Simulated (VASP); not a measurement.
Here is the system:

```yaml
crystal:
  lattice:
    - [5.18290, 0.00000, 0.00000]
    - [0.00000, 2.96885, 0.00000]
    - [0.00000, 0.00000, 5.62337]
  atoms:
    - { symbol: Mg, position: [0.75000, 0.00000, 0.83946] }
    - { symbol: Mg, position: [0.25000, 0.00000, 0.16054] }
    - { symbol: Zr, position: [0.25000, 0.50000, 0.65458] }
    - { symbol: Zr, position: [0.75000, 0.50000, 0.34542] }
```

Calculation: PBEsol GGA, VASP's PBE PAW potentials (set 64) (plane waves; VASP 6.6.1). Settings: 400 eV cut-off, 7×12×6 Γ-centred mesh, tetrahedra with Blöchl corrections, potentials Mg Zr_sv.

Question: Tabulate the total density of states (states/eV per cell) up to the Fermi level against energy (eV; zero at the valence-band maximum or, without a gap, the Fermi level).

Answer: 
(E (eV), DOS (states/eV)): (-10.00, 0.00); (-9.70, 0.00); (-9.31, 0.00); (-9.01, 0.00); (-8.62, 0.00); (-8.32, 0.00); (-7.92, 0.00); (-7.63, 0.00); (-7.23, 0.00); (-6.94, 0.00); (-6.54, 0.00); (-6.24, 0.02); (-5.85, 0.28); (-5.55, 0.42); (-5.16, 0.62); (-4.86, 0.71); (-4.47, 0.72); (-4.17, 0.88); (-3.77, 1.25); (-3.48, 1.46); (-3.08, 1.61); (-2.79, 2.08); (-2.39, 1.81); (-2.09, 1.98); (-1.70, 2.63); (-1.40, 3.76); (-1.01, 3.28); (-0.71, 4.84); (-0.32, 3.72); (-0.02, 3.83)
Within 2 eV below the Fermi level the largest weight inside VASP's projection spheres is Zr d.

The structure comes from a computed database's MgZr entry (Pmma); how it stands against other phases isn't given here. It was relaxed first.
